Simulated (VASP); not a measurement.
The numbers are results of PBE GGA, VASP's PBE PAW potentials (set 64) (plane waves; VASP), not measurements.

A VASP calculation is set up with these files.

### KPOINTS
```
Automatic mesh
0
Gamma
12 12 10
0 0 0
```

### POSCAR
```
CuAu
1
    2.8379164734     0.0000000000    -0.0000000000
    0.0000000000     2.8379164734    -0.0000000000
   -0.0000000000    -0.0000000000     3.7207261260
Cu Au
1 1
Direct
  0.0000000000   0.0000000000   0.0000000000
  0.4295257623   0.5000000000   0.5000000000
```

INCAR:
```
# general
SYSTEM =CuAu
PREC   =Accurate
ENCUT  =480
LREAL  =.False.
LASPH  =.True.

# electronic loop
EDIFF  =1E-7
NELM   =100
ALGO   =Normal
LMAXMIX=6

# smearing
ISMEAR =1
SIGMA  =0.1

# functional
GGA    =PE

# ions
ISIF   =2

# output
LWAVE  =.False.
LCHARG =.False.
```

POTCAR, in this order: Cu Au (PBE.64 set). Program: vasp_std.

The run wrote:

**OSZICAR**
```
       N       E                     dE             d eps       ncg     rms          rms(c)
DAV:   1     0.126397504931E+03    0.12640E+03   -0.10909E+04  9209   0.195E+03
DAV:   2    -0.360177287115E+01   -0.13000E+03   -0.12389E+03  9009   0.320E+02
DAV:   3    -0.791622509587E+01   -0.43145E+01   -0.42525E+01 11176   0.694E+01
DAV:   4    -0.796148009881E+01   -0.45255E-01   -0.45244E-01 10018   0.604E+00
DAV:   5    -0.796288842881E+01   -0.14083E-02   -0.14083E-02 13358   0.118E+00    0.110E+01
DAV:   6    -0.745570739510E+01    0.50718E+00   -0.85109E+00  8996   0.854E+01    0.543E+00
DAV:   7    -0.706294643880E+01    0.39276E+00   -0.31125E+00 10969   0.911E+01    0.555E+00
DAV:   8    -0.700970326206E+01    0.53243E-01   -0.24331E-01 12367   0.131E+01    0.279E+00
DAV:   9    -0.700220092286E+01    0.75023E-02   -0.31503E-02 13598   0.483E+00    0.226E-01
DAV:  10    -0.700152505592E+01    0.67587E-03   -0.56141E-03 13171   0.139E+00    0.110E-01
DAV:  11    -0.700152045266E+01    0.46033E-05   -0.20002E-04 13684   0.390E-01    0.391E-02
DAV:  12    -0.700151223656E+01    0.82161E-05   -0.22809E-05 12770   0.162E-01    0.401E-03
DAV:  13    -0.700151202485E+01    0.21171E-06   -0.10572E-06 13736   0.108E-02    0.162E-03
DAV:  14    -0.700151208506E+01   -0.60209E-07   -0.69923E-08  5971   0.875E-03
   1 F= -.70015121E+01 E0= -.70015579E+01  d E =0.137336E-03
```

**OUTCAR**
```
------------------------ aborting loop because EDIFF is reached ----------------------------------------
  FORCE on cell =-STRESS in cart. coord.  units (eV):
  Direction    XX          YY          ZZ          XY          YZ          ZX
  --------------------------------------------------------------------------------------
  Total        0.1696564      0.4875089      0.2969752      0.0000000      0.0000000      0.0000000
  in kB        9.0709758     26.0655072     15.8782947      0.0000000      0.0000000      0.0000000
  external PRESSURE =      17.0049259 kB  Pullay stress =       0.0000000 kB
  volume of cell :       29.97
      direct lattice vectors                 reciprocal lattice vectors
     2.837916473  0.000000000  0.000000000     0.352371188  0.000000000  0.000000000
     0.000000000  2.837916473  0.000000000     0.000000000  0.352371188  0.000000000
     0.000000000  0.000000000  3.720726126     0.000000000  0.000000000  0.268764743
 POSITION                                       TOTAL-FORCE (eV/Angst)
 -----------------------------------------------------------------------------------
      0.00000      0.00000      0.00000        -0.604635      0.000000      0.000000
      1.21896      1.41896      1.86036         0.604635      0.000000      0.000000
 -----------------------------------------------------------------------------------
    total drift:                                0.000262      0.000000     -0.000001
  FREE ENERGIE OF THE ION-ELECTRON SYSTEM (eV)
  ---------------------------------------------------
  free  energy   TOTEN  =        -7.0015120851 eV

  energy  without entropy=       -7.0016494209  energy(sigma->0) =       -7.00155786
```
(Selected blocks of OUTCAR.)

The compound is CuAu in the L1_0 structure. This cell was strained or had an atom moved on purpose.
